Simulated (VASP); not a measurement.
Given:

```xyz
2
Lattice="0.0000 3.3178 3.3178 3.3178 0.0000 3.3178 3.3178 3.3178 0.0000" Properties=species:S:1:pos:R:3 pbc="T T T"
Sn     6.6356     6.6356     6.6356
Sn     1.6589     1.6589     1.6589
```

Method: PBE GGA, VASP's PBE PAW potentials (set 64) (plane waves; VASP 6.6.1). Run with 350 eV cut-off, 6×6×6 Γ-centred mesh, Gaussian smearing of 0.050 eV, potentials Sn_d.

Unless said otherwise, spin-orbit coupling is left out, though it shifts the bands of the heavy elements here.

Q: Estimate the energy per atom (σ→0), band gap (on the k-mesh) with the smallest direct gap where there is one.

A: 
The band gap (on the k-mesh) is none (metal, semimetal or under 0.01 eV) and the energy per atom (σ→0) comes out as -3.828 eV/atom.

Total energies compare only between runs with the same potentials, cut-off and functional.

The compound is Sn in the diamond structure, grey tin, stable below 13 °C. It was relaxed first, which changed the volume by +7 %.
